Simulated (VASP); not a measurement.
VASP runs on Bi2TeSe2 (space group R-3m) share one base input (PBEsol GGA, plane waves, VASP's PBE PAW potentials (set 64)) and change the settings named in each case.

**POSCAR**
```
Bi2TeSe2
1
    2.1385350000     1.2346840000    10.5654600000
   -2.1385350000     1.2346840000    10.5654600000
    0.0000000000    -2.4693680000    10.5654600000
Bi Te Se
2 1 2
Direct
  0.4006230000   0.4006230000   0.4006230000
  0.5993770000   0.5993770000   0.5993770000
  0.0000000000   0.0000000000   0.0000000000
  0.7818070000   0.7818070000   0.7818070000
  0.2181930000   0.2181930000   0.2181930000
```

INCAR:
```
! general
SYSTEM   =  Bi2TeSe2
PREC     =  Accurate
ENCUT    =  300
LREAL    =  .FALSE.
LASPH    =  .TRUE.

! electronic loop
EDIFF    =  1E-6
NELM     =  100
ALGO     =  Normal
LMAXMIX  =  4

! smearing
ISMEAR   =  0
SIGMA    =  0.01

! functional
GGA      =  PS

! ions
ISIF     =  2

! output
LWAVE    =  .FALSE.
LCHARG   =  .FALSE.
```

KPOINTS:
```
Regular mesh
0
G
4 4 4
```

POTCAR, in this order: Bi_d Te Se (PBE.64 set). Program: vasp_std.

```
change                                                                                                                                                  E (eV/atom)  P (GPa)  largest force (eV/Å)  gap on the mesh (eV)
------------------------------------------------------------------------------------------------------------------------------------------------------  -----------  -------  --------------------  --------------------
base run                                                                                                                                                    -4.2433    -2.60                 0.199                  0.93
GGA removed, POTCAR Bi_d Te Se (LDA.64 set)                                                                                                                 -4.4873    -3.74                 0.277                  0.88
GGA_COMPAT = .FALSE., LNONCOLLINEAR = .TRUE., LSORBIT = .TRUE., MAGMOM = 0.0 0.0 0.0 0.0 0.0 0.0 0.0 0.0 0.0 0.0 0.0 0.0 0.0 0.0 0.0, program vasp_ncl      -4.5278    -2.25                 0.118                  0.25
KPOINTS 6×6×6 Γ-centred mesh                                                                                                                                -4.2409    -2.43                 0.169                  0.87
```
 Energies of different potentials or functionals have different zeros.

The structure comes from a computed database's Bi2TeSe2 entry (R-3m); how it stands against other phases isn't given here. The cell was not relaxed at this level.
